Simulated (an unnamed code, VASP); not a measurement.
# LaAgO3 in two plane-wave programs

Aim: how closely do two programs agree when they are given the same cell, functional and k mesh? The cell is generated by rule, not measured, and may not be a known phase. The cell is taken from a series of runs on this material, whose earlier steps may have relaxed, scaled, displaced or heated it; both programs get it as it stands.

Method: plane waves, with VASP 6.6.1 beside it; LDA, in the unnamed code.

The structure was built from a prototype and need not be the compound's stable phase.

## (1) Set-up

It takes space group Pm-3m (No. 221, cubic). The conventional cell has a = 4.465 Å, b = 4.465 Å, c = 4.465 Å, α = 90.00°, β = 90.00°, γ = 90.00°. La has 12 O at 3.16 Å nearest. Ag has 6 O at 2.23 Å nearest. Nearest to O lie 2 Ag at 2.23 Å and 4 La at 3.16 Å. Farther neighbours and most contacts between anions are not listed.

## (2) the unnamed code: relaxation of cell and atoms, LDA

The unnamed code runs on its default PAW (the set named soft_2) files.

The relaxed volume is the usual yardstick between codes: in a stiff, nearly cubic crystal its relative difference is about their pressure difference at one cell divided by the bulk modulus.

Input file input.yaml:

```yaml
crystal:
  lattice:
    - [4.4649, 0.0, 0.0]
    - [0.0, 4.4649, 0.0]
    - [0.0, 0.0, 4.4649]
  atoms:
    - { symbol: La, position: [0.0, 0.0, 0.0] }
    - { symbol: Ag, position: [0.5, 0.5, 0.5] }
    - { symbol: O, position: [0.5, 0.5, 0.0] }
    - { symbol: O, position: [0.5, 0.0, 0.5] }
    - { symbol: O, position: [0.0, 0.5, 0.5] }
kpoints:
  mp_grid: { grid: [6, 6, 6] }
hamiltonian:
  xc: lda
scf:
  occupations: { method: fermi_dirac, width: 0.02 }
relax:
  f_tol: 0.01
  max_steps: 80
  cell: {}
```

Run with:

```console
$ dft run input.yaml --threads 4 --pin off --max-ram 9216MiB --backend cpu --events-out ev --progress --plain --runs-dir out
```

Numbers of over 12 decimals in the logs are rounded to 6 here.

Output:

```text
Engine: dft, aarch64-unknown-linux-gnu
Pseudopotentials: kind: paw
Pseudopotential: La, paw, valence charge 11, recommended cutoff 420 eV (normal), La.paw
Pseudopotential: Ag, paw, valence charge 19, recommended cutoff 420 eV (normal), Ag.paw
Pseudopotential: O, paw, valence charge 6, recommended cutoff 420 eV (normal), O.paw
Functional definition: SPW92
  exchange = slater_x
  correlation = pw_c
Crystal: 5 atoms, lattice volume = 89.009 Å³
Basis set: ecut = 420 eV, 1743 PW (Γ)
Bands: 29, of which v1, the nominal top of the filled ones, is band 24 counted from 1 (23 counted from 0)
Symmetry: 48 space group operations
Space group: Pm-3m (ITA 221), of the structure as read, at distance tolerance 4.5e-5 Å
k-points: 20 of 216
Non-local potential: La, projectors of the file, l = 0: 3, l = 1: 2, l = 2: 2, l = 3: 3
Non-local potential: Ag, projectors of the file, l = 0: 3, l = 1: 2, l = 2: 2, l = 3: 1
Non-local potential: O, projectors of the file, l = 0: 2, l = 1: 2, l = 2: 1
PAW form: soft (Blöchl's): semilocal exchange-correlation on the pseudo side does not see the compensation charge
PAW frozen core: La, regenerated for the run's functional, and the local potential with it (the file was generated under x = pbe(κ = 0.804, μ = 0.219515), c = pbe(β = 0.066725))
PAW frozen core: Ag, regenerated for the run's functional, and the local potential with it (the file was generated under x = pbe(κ = 0.804, μ = 0.219515), c = pbe(β = 0.066725))
PAW frozen core: O, regenerated for the run's functional, and the local potential with it (the file was generated under x = pbe(κ = 0.804, μ = 0.219515), c = pbe(β = 0.066725))
PAW one-centre angular grid: La, 590 points (default); XC on 64 Gauss nodes
PAW one-centre angular grid: Ag, 590 points (default); XC on 64 Gauss nodes
PAW one-centre angular grid: O, 110 points (default); XC on 64 Gauss nodes
Initial density: superposition of atomic densities (neutral atoms: chi_scale 0, normalization atom), corrected by the library's trained network
Initial wavefunctions: pseudopotential atomic-orbital guess
Functional: x = slater, c = lda
SCF iter   1: F=—  HF=-15197.608307 eV  |F-HF|=—  |Δ(HF+E_count)|=         —  Δρ=2.05e-2  dr2=4.29e-1  ethr=1.77e-3  ⟨swp⟩=4.2  Hψ=2034  notcnv=0
preconditioner: auto → Resta (q_TF=auto, 2.461 Å⁻¹)  ε∞=10.2  [insulator: Δε(μ)=0.365 eV  Ē_g=7.979 eV  σ=0.020 eV  W_gap=0.68  n_scr=26 (ndim 8)  ℏωp=24.3 eV  f_vac=0.009  D(μ)=2.99/eV (n_scr^D=26)  ε∞_Penn≈10.2]
SCF iter   2: F=—  HF=-15197.529910 eV  |F-HF|=—  |Δ(HF+E_count)|=   7.84e-2  Δρ=5.39e-3  dr2=1.29e-2  ethr=8.93e-4  ⟨swp⟩=2.0  Hψ=1045  notcnv=0  defer=8
SCF iter   3: F=—  HF=-15197.527967 eV  |F-HF|=—  |Δ(HF+E_count)|=   1.94e-3  Δρ=2.32e-3  dr2=3.56e-3  ethr=2.69e-5  ⟨swp⟩=2.1  Hψ=1061  notcnv=0  defer=8
SCF iter   4: F=—  HF=-15197.527244 eV  |F-HF|=—  |Δ(HF+E_count)|=   7.23e-4  Δρ=6.57e-4  dr2=5.43e-4  ethr=7.42e-6  ⟨swp⟩=2.0  Hψ=862  notcnv=0  defer=8
SCF iter   5: F=—  HF=-15197.527157 eV  |F-HF|=—  |Δ(HF+E_count)|=   8.69e-5  Δρ=1.35e-4  dr2=3.71e-5  ethr=1.13e-6  ⟨swp⟩=2.1  Hψ=792  notcnv=0  defer=8
SCF iter   6: F=—  HF=-15197.527149 eV  |F-HF|=—  |Δ(HF+E_count)|=   8.50e-6  Δρ=4.71e-5  dr2=2.36e-6  ethr=7.73e-8  ⟨swp⟩=2.2  Hψ=904  notcnv=0  defer=7
SCF iter   7: F=—  HF=-15197.527148 eV  |F-HF|=—  |Δ(HF+E_count)|=   3.61e-7  Δρ=1.31e-5  dr2=1.71e-7  ethr=4.93e-9  ⟨swp⟩=2.5  Hψ=1018  notcnv=0  defer=7
SCF iter   8: F=-15197.527148 eV  HF=-15197.527148 eV  |F-HF|=2.35e-9  |Δ(HF+E_count)|=   9.70e-9  Δρ=2.62e-6  dr2=5.82e-9  ethr=2.08e-10  ⟨swp⟩=4.2  Hψ=2122  notcnv=0
SCF 1 converged in 8 iterations: F = -15197.527148 eV  dr2 = 5.82e-9
  greatest PAW one-centre occupation: 1.003 electrons in one spin orbital (limit 2), on the Ag atom at site 1 (counted from 0), in its partial waves of l = 0
relax step   1: F+E_penalty+E_count = -15197.52714840 eV  Δ(F+E_penalty+E_count) = +0.000e0 eV  max|allowed force component| = 2.774e-29 eV/Å  Δτ_max = 0.0000 Å  P = -27.701 GPa  Ω = 89.009 Å³  (8 SCF iters, dr2 threshold 1.00e-7 eV, accepted)
[...]
relax step   5: F+E_penalty+E_count = -15200.56938644 eV  Δ(F+E_penalty+E_count) = +6.513e-4 eV  max|allowed force component| = 2.687e-29 eV/Å  Δτ_max = 0.0000 Å  P = +0.004 GPa  Ω = 64.026 Å³  energy of the carried Pulay correction = +1.038e-1 eV  (5 SCF iters, dr2 threshold 5.00e-7 eV, accepted)
[...]
relax step   6: F+E_penalty+E_count = -15200.54269206 eV  Δ(F+E_penalty+E_count) = +2.669e-2 eV  max|allowed force component| = 9.539e-30 eV/Å  Δτ_max = 0.0000 Å  P = -0.766 GPa  Ω = 64.026 Å³  stress off target by 7.66e-1 GPa  SCF on the basis re-selected at this cell (its energy is not comparable with the rows above)  (7 SCF iters)
[...]
relax step   7: F+E_penalty+E_count = -15200.54463294 eV  Δ(F+E_penalty+E_count) = -1.941e-3 eV  max|allowed force component| = 8.439e-29 eV/Å  Δτ_max = 0.0000 Å  P = +0.025 GPa  Ω = 63.757 Å³  energy of the carried Pulay correction = +1.315e-3 eV  (5 SCF iters, dr2 threshold 5.00e-7 eV, accepted)
[...]
relax step   8: F+E_penalty+E_count = -15200.54381865 eV  Δ(F+E_penalty+E_count) = +8.143e-4 eV  max|allowed force component| = 1.935e-28 eV/Å  Δτ_max = 0.0000 Å  P = +0.000 GPa  Ω = 63.757 Å³  stress off target by 4.32e-4 GPa  SCF on the basis re-selected at this cell (its energy is not comparable with the rows above)  (6 SCF iters)
basis re-selected at this cell: Δ(F+E_penalty+E_count) = +8.143e-4 eV, ΔP = -0.024 GPa vs the last step (what re-selecting the basis moved, of the pressure what is left beyond the Pulay correction that the steps carried, after the strain that the cell walked since its last selection, with what the two solves' SCF thresholds leave and, on support functions, any second-order correction that the steps lacked; it is no m [...]
SCF converged after 6 iterations
Free energy (F): -15200.543819 eV
Harris-Foulkes:  -15200.543819 eV  (|F-HF|=1.82e-12)
Internal energy: -15200.540589 eV  (E = F + TS)
E sigma→0 (E₀):  -15200.542204 eV
Entropy (-TS):   -0.003230 eV (-0.646 meV/atom)
Fermi energy:    13.375424 eV
--- Per-component energies (eV) ---
  E_band       = -250.948014
  E_kinetic    = 1237.410917
  E_local      = -4225.554001  (includes V_loc(G=0)·N_el)
  E_nonlocal   = 336.393471
  E_hartree    = 1824.285583
  E_xc         = -540.306530
  E_vxc        = -662.741728  (∫ρ·V_xc dr)
  E_paw        = -9452.265190  (= ΣΔE_a)
  E_vpaw       = -585.035446  (= ΣTr[D̂ρ^β])
  E_aug_tail   = 0.007681  (compensation charges beyond the density's cutoff)
  E_ewald      = -4381.850808
  E_core_change = 1.338288  (= ΣΔE_core)
  E_smearing   = -0.003230  (= −TS)
  E_closure    = 0.000000  (closes the sum)
  Σ components = -15200.543819   (vs F -15200.543819, Δ=0.00e0)
--- Forces (eV/Å), atoms counted from 1 ---
  atom   1  La    -0.00000000    -0.00000000     0.00000000
  atom   2  Ag     0.00000000    -0.00000000    -0.00000000
  atom   3  O      0.00000000    -0.00000000    -0.00000000
  atom   4  O     -0.00000000     0.00000000     0.00000000
  atom   5  O     -0.00000000    -0.00000000     0.00000000
  max |Σ_I F_I| component: 2.10e-28 eV/Å
--- Stress (GPa, compression-positive) ---
        0.000432      -0.000000       0.000000
       -0.000000       0.000432       0.000000
        0.000000       0.000000       0.000432
  P = ⅓ Tr σ = 0.0004 GPa (0.004 kbar)
--- Relaxed structure (6 steps of the walk, 6 accepted, 2 SCFs on fresh bases) ---
  F+E_penalty+E_count = -15200.54381865 eV   max|allowed force component| = 1.935e-28 eV/Å   (the final SCF, on the basis selected at the relaxed cell)
  cell:  # Å, volume = 63.7569 Å³
    - [3.994930, 0, 0]
    - [0, 3.994930, 0]
    - [0, 0, 3.994930]
  atoms:
    - { symbol: La, position: [0, 0, 0] }
    - { symbol: Ag, position: [0.500000, 0.500000, 0.500000] }
    - { symbol: O, position: [0.500000, 0.500000, 0] }
    - { symbol: O, position: [0.500000, 0, 0.500000] }
    - { symbol: O, position: [0, 0.500000, 0.500000] }
```

Wall time 6.1 s (4 threads of Arm Neoverse V1, shared host); peak memory 0.41 GiB.

## (3) VASP: relaxation of cell and atoms, LDA

The same cell, functional (in two slightly different forms), mesh and smearing now go to VASP, with its own data sets.

Lines of VASP's logs that name or quote its potential files are left out.

Input file INCAR:

```
ALGO     = Normal         # electronic algorithm
EDIFF    = 1E-6           # SCF threshold, eV
EDIFFG   = -0.01          # ionic threshold
ENCUT    = 600            # plane-wave cutoff, eV
GGA      = CA             # functional
IBRION   = 2              # ionic algorithm
ISIF     = 3              # what is computed and relaxed
ISMEAR   = -1             # smearing method
LASPH    = True           # aspherical terms in the spheres
LCHARG   = False          # write CHGCAR
LREAL    = False          # projectors in reciprocal space
LWAVE    = False          # write WAVECAR
NELM     = 100            # most SCF steps
NSW      = 100            # ionic steps
PREC     = Accurate       # precision mode
SIGMA    = 0.02           # smearing width, eV
```

Input file POSCAR:

```
LaAgO3
1.0
    4.4649000000      0.0000000000      0.0000000000
    0.0000000000      4.4649000000      0.0000000000
    0.0000000000      0.0000000000      4.4649000000
La Ag O
1 1 3
Direct
    0.0000000000      0.0000000000      0.0000000000
    0.5000000000      0.5000000000      0.5000000000
    0.5000000000      0.5000000000      0.0000000000
    0.5000000000      0.0000000000      0.5000000000
    0.0000000000      0.5000000000      0.5000000000
```

Input file KPOINTS:

```
k-points
0
Gamma
  6 6 6
```

PAW data sets: La, Ag and O (LDA family, release 64).

Run with:

```console
$ mpirun -np 1 vasp_std > vasp.out
```

Output:

```text
[banner, memory and clock lines left out]
POSCAR found type information on POSCAR LaAgO
 POSCAR found :  3 types and       5 ions
 LDA part: xc-table for (Slater(with rela. corr.)+CA(PZ))
 , standard interpolation
 POSCAR, INCAR and KPOINTS ok, starting setup
 FFT: planning ... GRIDC
 FFT: planning ... GRID_SOFT
 FFT: planning ... GRID
 WAVECAR not read
 entering main loop
N       E                     dE             d eps       ncg     rms          rms(c)
DAV:   1     0.399224427241E+03    0.39922E+03   -0.19124E+04  1000   0.256E+03
DAV:   2     0.596842468802E+02   -0.33954E+03   -0.32780E+03  1176   0.409E+02
DAV:   3    -0.251042704930E+02   -0.84789E+02   -0.83571E+02  1576   0.181E+02
DAV:   4    -0.379473027371E+02   -0.12843E+02   -0.12558E+02  1664   0.645E+01
DAV:   5    -0.385584084517E+02   -0.61111E+00   -0.61060E+00  1424   0.148E+01    0.179E+01
DAV:   6    -0.338446544841E+02    0.47138E+01   -0.71566E+01  1336   0.608E+01    0.197E+01
DAV:   7    -0.317884369587E+02    0.20562E+01   -0.14475E+01  1400   0.338E+01    0.623E+00
DAV:   8    -0.316866715923E+02    0.10177E+00   -0.14336E+00  1344   0.936E+00    0.230E+00
DAV:   9    -0.316725624732E+02    0.14109E-01   -0.15500E-01  1736   0.316E+00    0.780E-01
DAV:  10    -0.316690546596E+02    0.35078E-02   -0.19709E-02  1384   0.133E+00    0.392E-01
DAV:  11    -0.316683015202E+02    0.75314E-03   -0.50932E-03  1672   0.624E-01    0.103E-01
DAV:  12    -0.316683011810E+02    0.33923E-06   -0.14060E-03  1608   0.274E-01    0.435E-02
DAV:  13    -0.316682727905E+02    0.28390E-04   -0.30980E-04  1576   0.136E-01    0.183E-02
DAV:  14    -0.316682720545E+02    0.73596E-06   -0.21588E-05  1512   0.426E-02    0.678E-03
DAV:  15    -0.316682716783E+02    0.37623E-06   -0.27985E-06   960   0.176E-02
   1 F= -.31668272E+02 E0= -.31666368E+02  d E =-.316683E+02
[...]
2 F= -.33762547E+02 E0= -.33761609E+02  d E =-.209428E+01
[...]
3 F= -.34708759E+02 E0= -.34707126E+02  d E =-.304049E+01
[...]
4 F= -.34709745E+02 E0= -.34708133E+02  d E =-.304147E+01
[...]
5 F= -.34709744E+02 E0= -.34708122E+02  d E =0.133249E-05
       N       E                     dE             d eps       ncg     rms          rms(c)
DAV:   1    -0.347104964730E+02   -0.75269E-03   -0.17191E-02  1168   0.123E+00    0.172E-01
DAV:   2    -0.347099033445E+02    0.59313E-03   -0.20179E-03  1280   0.484E-01    0.110E-01
DAV:   3    -0.347098441830E+02    0.59162E-04   -0.32581E-04  1416   0.157E-01    0.580E-02
DAV:   4    -0.347098405672E+02    0.36157E-05   -0.12059E-04  1720   0.937E-02    0.267E-02
DAV:   5    -0.347098367582E+02    0.38090E-05   -0.14291E-05  1336   0.297E-02    0.962E-03
DAV:   6    -0.347098370195E+02   -0.26135E-06   -0.31897E-05  1576   0.418E-02    0.765E-03
DAV:   7    -0.347098359552E+02    0.10643E-05   -0.37333E-06   864   0.147E-02    0.261E-03
DAV:   8    -0.347098359345E+02    0.20689E-07   -0.21014E-06   848   0.104E-02
   6 F= -.34709836E+02 E0= -.34708220E+02  d E =-.910705E-04
[... lines that VASP prints between these steps are left out, but for these:]
 ZBRENT: interpolating
 ZBRENT: accuracy reached
 reached required accuracy - stopping structural energy minimisation
```

(Part 1 of 2 ends here.)

[Lines on the potential files, build, host, timing and source positions are cut from VASP's logs without a mark.]

[Logs are printed without paths, hosts, clocks, repeated set-up lines and the standing remarks that a program may print on its own settings, such as how far it seeks lower states.]

[Hosts, paths, dates, database ids (printed as entryN), source tags and the programs' standing remarks are cut or masked in the printed files.]

[VASP runs that did not converge can be left out without a line of their own.]
